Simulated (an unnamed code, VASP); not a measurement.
# Si57O97 (amorphous SiO1.7) in two plane-wave programs, part 2 of 2

One calculation is typed for both programs; each brings its own data sets. How far apart do they land? Of the first pair: The structure shown is the start of the unnamed-code relaxation below; VASP solves that cell, so the two are compared at the walk's first step.

VASP 6.6.1 and the unnamed code.

So far. Step 3 (VASP: single point, PBE, start cell, pair 1): The run ends at a pressure of 19.36 GPa, with forces up to 2.3 eV/Å.

## (4) Differences

Known differences besides the potentials themselves: the cutoff is 420 eV in the unnamed code and 520 eV in VASP (PREC = Accurate, projectors in real space). Total energies have different zeros and are not compared.

Forces on 10 of the 154 atoms, those with the largest forces and the largest differences (eV/Å; atoms numbered as in POSCAR):

| atom | unnamed code x, y, z | VASP x, y, z |
| --- | --- | --- |
| Si17 | 0.906, 1.714, 1.157 | 0.930, 1.735, 1.230 |
| Si25 | 0.851, 0.202, -0.670 | 0.908, 0.166, -0.739 |
| Si31 | -0.143, 0.758, 1.891 | -0.165, 0.791, 1.926 |
| Si42 | -0.185, -0.134, 0.935 | -0.183, -0.153, 1.033 |
| Si44 | -0.062, 0.089, 0.519 | -0.050, 0.065, 0.614 |
| O92 | 1.326, 0.197, -1.760 | 1.350, 0.199, -1.787 |
| O95 | -0.083, 1.855, 0.985 | -0.090, 1.895, 1.001 |
| O108 | -2.017, -0.239, -0.389 | -2.055, -0.272, -0.368 |
| O118 | 0.331, -1.720, -0.961 | 0.332, -1.745, -0.979 |
| O127 | 0.630, -1.083, -1.506 | 0.657, -1.119, -1.541 |

The forces differ by 23 meV/Å r.m.s., which is 3.1 % of the r.m.s. force of 0.740 eV/Å (both taken over all components).

## (5) the unnamed code: relaxation, PBE

This run makes the geometry at which the two programs are then compared.

The structure compared here is the end of the unnamed-code relaxation.

This is the run of step 2 again, met here at its other cell.

## (6) VASP: single point, PBE, relaxed atoms in a fixed cell, pair 2

The same cell, functional, mesh and smearing now go to VASP, with its own data sets.

INCAR

```
SYSTEM = Si57O97
PREC = Accurate
ENCUT = 600
EDIFF = 1E-06
NELM = 120
ISMEAR = 0
SIGMA = 0.025
LREAL = Auto
ALGO = Normal
GGA = PE
NBANDS = 512
LORBIT = 11
LWAVE = .FALSE.
LCHARG = .FALSE.
ISIF = 2
LASPH = .TRUE.
GGA_COMPAT = .FALSE.
```

POSCAR

```
Si57O97
1.0
   12.6796800000      0.0836700000     -0.0343800000
    0.0836700000     12.7975400000      0.0974400000
   -0.0343800000      0.0974400000     12.5186900000
Si O
57 97
Direct
    0.1803800000      0.2278500000      0.9217800000
    0.8818300000      0.2194800000      0.7450800000
    0.7621000000      0.0184600000      0.1431800000
    0.9400200000      0.5888500000      0.5234100000
    0.5343600000      0.1604100000      0.6252700000
    0.0334500000      0.1847600000      0.0954700000
    0.2091400000      0.5392800000      0.1603700000
    0.3222800000      0.0873500000      0.0830000000
    0.7419800000      0.9081300000      0.3502000000
    0.3326000000      0.4191500000      0.8688700000
    0.7296700000      0.0809400000      0.5140400000
    0.0846400000      0.6180000000      0.3462200000
    0.4763300000      0.3606800000      0.2776800000
    0.5763000000      0.3988100000      0.8320500000
    0.6566400000      0.3297100000      0.1362600000
    0.3682500000      0.9117200000      0.8356300000
    0.4828300000      0.9839600000      0.3311100000
    0.0366400000      0.3472600000      0.8721400000
    0.7447200000      0.0544400000      0.8360700000
    0.9342200000      0.1447300000      0.4229700000
    0.0038400000      0.6394400000      0.1248600000
    0.5998200000      0.5894100000      0.7144400000
    0.9296500000      0.3794100000      0.5686300000
    0.2884700000      0.9075700000      0.0694800000
    0.0976000000      0.1294700000      0.7095200000
    0.5313400000      0.0524400000      0.8825000000
    0.3931800000      0.3799200000      0.6474000000
    0.2220300000      0.5405300000      0.4920700000
    0.8549800000      0.2266500000      0.2193700000
    0.4143300000      0.6631900000      0.5678300000
[... 118 atom lines left out ...]
    0.4022800000      0.8820700000      0.3501900000
    0.3819300000      0.6749800000      0.3059400000
    0.1575200000      0.1397000000      0.8221400000
    0.8569800000      0.8508200000      0.3843000000
    0.0509600000      0.3402200000      0.5480000000
    0.7742300000      0.7989500000      0.5767600000
```

KPOINTS

```
Automatic mesh
0
Gamma
1 1 1
0 0 0
```

The projector-augmented-wave data sets are Si and O (PBE family, release 64).

Run with:

```bash
> export OMP_NUM_THREADS=3
> mpirun -np 1 vasp_gam
```

Numbers of over 12 decimals in the logs are rounded to 6 here.

The program printed:

```text
[... set-up lines as in an earlier step ...]
 entering main loop
       N       E                     dE             d eps       ncg     rms          rms(c)
DAV:   1     0.785523584616E+04    0.78552E+04   -0.51577E+05  1032   0.174E+03
DAV:   2    -0.574631265131E+03   -0.84299E+04   -0.81287E+04  1256   0.392E+02
DAV:   3    -0.128924571005E+04   -0.71461E+03   -0.70886E+03  1200   0.119E+02
DAV:   4    -0.130531813707E+04   -0.16072E+02   -0.15985E+02  1208   0.191E+01
[...]
DAV:  34    -0.115336612224E+04   -0.13192E-04   -0.70220E-06   696   0.192E-03    0.673E-02
DAV:  35    -0.115336610749E+04    0.14744E-04   -0.13197E-05   704   0.207E-03    0.123E-02
DAV:  36    -0.115336610736E+04    0.12976E-06   -0.11160E-06   680   0.100E-03
   1 F= -.11533661E+04 E0= -.11533561E+04  d E =-.200825E-01
```

From OUTCAR (step 6):

```text
  Total       70.0138493     50.2458160     68.9616154      2.6834524     -3.0777870     -0.1128901
  in kB       55.2266493     39.6337023     54.3966514      2.1166967     -2.4277463     -0.0890473
  external PRESSURE =      49.7523343 kB  Pullay stress =       0.0000000 kB

  FREE ENERGIE OF THE ION-ELECTRON SYSTEM (eV)
  ---------------------------------------------------
  free  energy   TOTEN  =     -1153.3661073641 eV

  energy  without entropy=    -1153.3460248605  energy(sigma->0) =    -1153.35606611

[... 1 part as in an earlier step ...]

[... 2 further parts left out ...]
[key lines of the parts left out:]
E-fermi :   5.0091
```

The run ends at a pressure of 4.98 GPa, with forces up to 0.11 eV/Å.

## (7) Side by side

What differs besides the data sets and the points named for the pairs above, as far as they apply: the cutoff is 420 eV in the unnamed code and 600 eV in VASP (PREC = Accurate, projectors in real space). Total energies have different zeros and are not compared.

The two programs side by side:

| quantity | unnamed code | VASP | difference |
| --- | --- | --- | --- |
| pressure (GPa) | 5.09 | 4.98 | +0.11 |

Forces on 7 of the 154 atoms, those with the largest forces and the largest differences (eV/Å; atoms numbered as in POSCAR):

| atom | unnamed code x, y, z | VASP x, y, z |
| --- | --- | --- |
| Si16 | 0.002, 0.031, 0.017 | -0.059, 0.029, -0.018 |
| Si25 | -0.009, -0.018, 0.000 | 0.035, -0.049, -0.062 |
| Si26 | 0.003, 0.013, 0.002 | -0.007, 0.068, 0.003 |
| Si39 | 0.018, -0.004, -0.002 | 0.038, -0.023, -0.060 |
| Si42 | -0.012, 0.004, -0.015 | -0.016, -0.011, 0.074 |
| Si44 | -0.017, 0.002, 0.009 | -0.025, -0.022, 0.076 |
| O58 | -0.007, 0.021, -0.011 | -0.072, 0.079, 0.026 |

The forces differ by 20 meV/Å r.m.s., which is 88.8 % of the r.m.s. force of 0.022 eV/Å (both taken over all components).

## (8) Results

| Property | Result |
| --- | --- |
| r.m.s. force difference (single point, PBE, start cell, pair 1) | 3.1 % of the r.m.s. force |
| r.m.s. force difference (single point, PBE, relaxed atoms in a fixed cell, pair 2) | 20 meV/Å |

What this shows: The r.m.s. force difference is 20 meV/Å (single point, PBE, relaxed atoms in a fixed cell, pair 2), beyond the 12 meV/Å picked in this series as the mark of a large difference. What causes the difference of the single point, PBE, start cell, pair 1 pair stays open here. What causes the difference of the single point, PBE, relaxed atoms in a fixed cell, pair 2 pair stays open here. Such differences can come from data sets, numerical settings and the points named under the comparisons, not from the functional's error against experiment.

[Lines on the potential files, build, host, timing and source positions are cut from VASP's logs without a mark.]

[Logs are printed without paths, hosts, clocks, repeated set-up lines and the standing remarks that a program may print on its own settings, such as how far it seeks lower states.]

[Hosts, paths, dates, database ids (printed as entryN), source tags and the programs' standing remarks are cut or masked in the printed files.]

[VASP runs that did not converge can be left out without a line of their own.]
